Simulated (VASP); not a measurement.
Calculation: PBE GGA, VASP's PBE PAW potentials (set 64) (plane waves; VASP 6.6.1).

VASP input:

File POSCAR:
```
ZnSe
1
    0.0000000000     2.9048767394     2.9048767394
    2.9048767394     0.0000000000     2.9048767394
    2.9048767394     2.9048767394     0.0000000000
Zn Se
1 1
Direct
  0.0000000000   0.0000000000   0.0000000000
  0.2500000000   0.2500000000   0.2500000000
```

**KPOINTS**
```
Automatic mesh
0
Gamma
7 7 7
0 0 0
```

INCAR:
```
SYSTEM  =  ZnSe
EDIFFG  =  -0.001
LASPH  =  T   # aspherical one-centre terms
SIGMA  =  0.05   # width (eV)
PREC  =  Accurate
EDIFF  =  1E-8   # SCF stop (eV)
ISMEAR  =  0
NSW  =  30   # most ionic steps
ALGO  =  Normal
NELM  =  100
ISIF  =  2
ENCUT  =  400
LWAVE  =  F
LMAXMIX  =  4   # l cut-off of mixed one-centre charges
IBRION  =  1
LCHARG  =  F
GGA  =  PE   # PBE
LREAL  =  F   # projection in real space or not
```

POTCAR, in this order: Zn Se (PBE.64 set). Program: vasp_std.

Output

### OSZICAR
```
       N       E                     dE             d eps       ncg     rms          rms(c)
DAV:   1     0.784795742161E+02    0.78480E+02   -0.78649E+03   520   0.129E+03
DAV:   2    -0.131577002842E+01   -0.79795E+02   -0.76126E+02   570   0.246E+02
DAV:   3    -0.626970180432E+01   -0.49539E+01   -0.49342E+01   615   0.644E+01
DAV:   4    -0.631301772789E+01   -0.43316E-01   -0.43307E-01   575   0.659E+00
DAV:   5    -0.631326944640E+01   -0.25172E-03   -0.25172E-03   605   0.464E-01    0.435E+00
DAV:   6    -0.603499450616E+01    0.27827E+00   -0.69451E-01   739   0.274E+01    0.333E+00
DAV:   7    -0.601864151778E+01    0.16353E-01   -0.17768E-01   565   0.421E+00    0.141E+00
DAV:   8    -0.601883163154E+01   -0.19011E-03   -0.41857E-03   600   0.625E-01    0.433E-01
DAV:   9    -0.601913377212E+01   -0.30214E-03   -0.10113E-03   568   0.287E-01    0.690E-02
DAV:  10    -0.601922120253E+01   -0.87430E-04   -0.12072E-04   595   0.120E-01    0.160E-02
DAV:  11    -0.601923996466E+01   -0.18762E-04   -0.30437E-05   578   0.650E-02    0.538E-03
DAV:  12    -0.601924138545E+01   -0.14208E-05   -0.34315E-06   600   0.212E-02    0.361E-03
DAV:  13    -0.601924151555E+01   -0.13010E-06   -0.73013E-07   565   0.870E-03    0.810E-04
DAV:  14    -0.601924155411E+01   -0.38561E-07   -0.38607E-08   602   0.291E-03    0.272E-04
DAV:  15    -0.601924157872E+01   -0.24607E-07   -0.60567E-09   395   0.111E-03    0.925E-05
DAV:  16    -0.601924158708E+01   -0.83667E-08   -0.11433E-09   295   0.450E-04
   1 F= -.60192416E+01 E0= -.60192416E+01  d E =-.601924E+01
```

File OUTCAR:
```
------------------------ aborting loop because EDIFF is reached ----------------------------------------
  FORCE on cell =-STRESS in cart. coord.  units (eV):
  Direction    XX          YY          ZZ          XY          YZ          ZX
  --------------------------------------------------------------------------------------
  Total       -0.6474678     -0.6474678     -0.6474678      0.0000000      0.0000000      0.0000000
  in kB      -21.1600001    -21.1600001    -21.1600001      0.0000000      0.0000000      0.0000000
  external PRESSURE =     -21.1600001 kB  Pullay stress =       0.0000000 kB
  volume of cell :       49.02
      direct lattice vectors                 reciprocal lattice vectors
     0.000000000  2.904876739  2.904876739    -0.172124343  0.172124343  0.172124343
     2.904876739  0.000000000  2.904876739     0.172124343 -0.172124343  0.172124343
     2.904876739  2.904876739  0.000000000     0.172124343  0.172124343 -0.172124343
  FREE ENERGIE OF THE ION-ELECTRON SYSTEM (eV)
  ---------------------------------------------------
  free  energy   TOTEN  =        -6.0192415871 eV

  energy  without entropy=       -6.0192415871  energy(sigma->0) =       -6.01924159

 reached required accuracy - stopping structural energy minimisation
```
(Selected blocks of OUTCAR.)

OUTCAR:
```
 val. band max:        1.0056109278   @ k =   0.0000   0.0000   0.0000

 cond. band min:       2.0033511178   @ k =   0.0000   0.0000   0.0000


 Fermi energy:         1.2595251518

 k-point     1 :       0.0000    0.0000    0.0000
  band No.  band energies     occupation
      1     -11.8058      2.00000
      2      -5.2962      2.00000
      3      -5.2962      2.00000
      4      -5.2962      2.00000
      5      -4.9898      2.00000
      6      -4.9898      2.00000
      7       1.0056      2.00000
      8       1.0056      2.00000
      9       1.0056      2.00000
     10       2.0034      0.00000
     11       6.8188      0.00000
     12       6.8188      0.00000
     13       6.8188      0.00000

 k-point     2 :       0.1429    0.0000    0.0000
  band No.  band energies     occupation
      1     -11.6937      2.00000
      2      -5.2812      2.00000
      3      -5.2792      2.00000
      4      -5.2792      2.00000
      5      -4.9912      2.00000
      6      -4.9912      2.00000
      7      -0.5035      2.00000
      8       0.8373      2.00000
      9       0.8373      2.00000
     10       3.1467      0.00000
     11       6.7338      0.00000
     12       7.1064      0.00000
     13       7.1065      0.00000

 k-point     3 :       0.2857    0.0000    0.0000
  band No.  band energies     occupation
      1     -11.4205      2.00000
      2      -5.2453      2.00000
      3      -5.2453      2.00000
      4      -5.1892      2.00000
      5      -4.9877      2.00000
      6      -4.9877      2.00000
      7      -2.2719      2.00000
      8       0.5057      2.00000
      9       0.5057      2.00000
     10       3.5605      0.00000
     11       7.4479      0.00000
     12       7.4479      0.00000
     13       7.7426      0.00000

 k-point     4 :       0.4286    0.0000    0.0000
  band No.  band energies     occupation
      1     -11.1753      2.00000
      2      -5.2247      2.00000
      3      -5.2247      2.00000
...
```

The compound is ZnSe in the zinc blende structure. This cell is one point of a volume scan, at 1.04 of the reference volume. The start is the result of an earlier pass.
